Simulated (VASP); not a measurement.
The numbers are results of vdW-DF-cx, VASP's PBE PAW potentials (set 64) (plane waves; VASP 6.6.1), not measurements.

Input for VASP

KPOINTS:
```
k-points along high-symmetry lines
10
Line-mode
Reciprocal
  0.000000   0.000000   0.000000 ! GAMMA
 -0.000000   0.500000   0.000000 ! M

 -0.000000   0.500000   0.000000 ! M
 -0.333333   0.666667   0.000000 ! K

 -0.333333   0.666667   0.000000 ! K
  0.000000   0.000000   0.000000 ! GAMMA

  0.000000   0.000000   0.000000 ! GAMMA
  0.000000   0.000000   0.500000 ! A

  0.000000   0.000000   0.500000 ! A
 -0.000000   0.500000   0.500000 ! L

 -0.000000   0.500000   0.500000 ! L
 -0.333333   0.666667   0.500000 ! H

 -0.333333   0.666667   0.500000 ! H
  0.000000   0.000000   0.500000 ! A

 -0.000000   0.500000   0.500000 ! L
 -0.000000   0.500000   0.000000 ! M

 -0.333333   0.666667   0.500000 ! H
 -0.333333   0.666667   0.000000 ! K
```

### INCAR
```
SYSTEM=Ti
NELM=100
LORBIT=11   # lm-projected
LWAVE=.FALSE.
SIGMA=0.05   # width (eV)
LREAL=.FALSE.
LASPH=.TRUE.   # aspherical one-centre terms
ENCUT=520
LMAXMIX=4
AGGAC=0.0
LUSE_VDW=.TRUE.
ICHARG=11   # fixed density
LCHARG=.FALSE.
EDIFF=1E-7
GGA=CX
PREC=Accurate
ISMEAR=0   # Gaussian
ALGO=Normal   # blocked Davidson
```

File POSCAR:
```
Ti
4.5998960
  0.3154412331  -0.5463602547   0.0000000000
  0.3154412331   0.5463602547   0.0000000000
  0.0000000000   0.0000000000   1.0000000145
Ti
2
Direct
  0.3333330000   0.6666670000   0.2500000000
  0.6666670000   0.3333330000   0.7500000000
```

POTCAR, in this order: Ti_sv (PBE.64 set). Program: vasp_std. Read from the step before: CHGCAR.

The resulting files:

File OSZICAR:
```
       N       E                     dE             d eps       ncg     rms          rms(c)
DAV:   1     0.258552696545E+03    0.25855E+03   -0.13872E+04  2888   0.192E+03
DAV:   2     0.198800779178E+02   -0.23867E+03   -0.23726E+03  2936   0.500E+02
DAV:   3    -0.903295852177E+01   -0.28913E+02   -0.28598E+02  5640   0.137E+02
DAV:   4    -0.103540413005E+02   -0.13211E+01   -0.13210E+01  3024   0.309E+01
DAV:   5    -0.104329076853E+02   -0.78866E-01   -0.78865E-01  4608   0.509E+00
DAV:   6    -0.104335130335E+02   -0.60535E-03   -0.60535E-03  3128   0.561E-01
DAV:   7    -0.104335363085E+02   -0.23275E-04   -0.23275E-04  4792   0.966E-02
DAV:   8    -0.104335366887E+02   -0.38013E-06   -0.38026E-06  3176   0.101E-02
DAV:   9    -0.104335367114E+02   -0.22722E-07   -0.22583E-07  3016   0.201E-03
   1 F= -.10433537E+02 E0= -.10431298E+02  d E =-.447826E-02
```

### OUTCAR
```
 val. band max:        8.6703082673   @ k =   0.0000   0.0000   0.5000

 cond. band min:       8.6907122825   @ k =  -0.1852   0.3704   0.5000



 k-point     1 :       0.0000    0.0000    0.0000
  band No.  band energies     occupation
      1     -47.9805      2.00000
      2     -47.8202      2.00000
      3     -24.7445      2.00000
      4     -24.0187      2.00000
      5     -24.0187      2.00000
      6     -23.9466      2.00000
      7     -23.9065      2.00000
      8     -23.9065      2.00000
      9       2.3736      2.00000
     10       5.8328      2.00000
     11       9.3816      0.00000
     12       9.3816      0.00000
     13       9.4860      0.00000
     14       9.4915      0.00000
     15       9.9047      0.00000
     16       9.9047      0.00000

 k-point     2 :       0.0000    0.0556    0.0000
  band No.  band energies     occupation
      1     -47.9769      2.00000
      2     -47.8187      2.00000
      3     -24.7368      2.00000
      4     -24.0346      2.00000
      5     -24.0241      2.00000
      6     -23.9498      2.00000
      7     -23.9231      2.00000
      8     -23.9086      2.00000
      9       2.4634      2.00000
     10       5.9042      2.00000
     11       9.1824      0.00000
     12       9.2936      0.00000
     13       9.4459      0.00000
     14       9.6528      0.00000
     15       9.8583      0.00000
     16       9.9619      0.00000

 k-point     3 :       0.0000    0.1111    0.0000
  band No.  band energies     occupation
      1     -47.9664      2.00000
      2     -47.8146      2.00000
      3     -24.7142      2.00000
      4     -24.0805      2.00000
      5     -24.0391      2.00000
      6     -23.9705      2.00000
      7     -23.9595      2.00000
      8     -23.9146      2.00000
      9       2.7275      2.00000
     10       6.1058      2.00000
     11       8.8519      0.00000
     12       8.8865      0.00000
     13       9.6354      0.00000
     14       9.7032      0.00000
...
```

The density is held fixed in this step, so its total energy and stress have no physical meaning. Ti is a metal: the "val. band max" and "cond. band min" lines give only the levels on either side of a Fermi level filled from the k-points of this path, not a band gap, and the occupations hang on the same path.

The compound is Ti in the hcp structure. It was relaxed first.
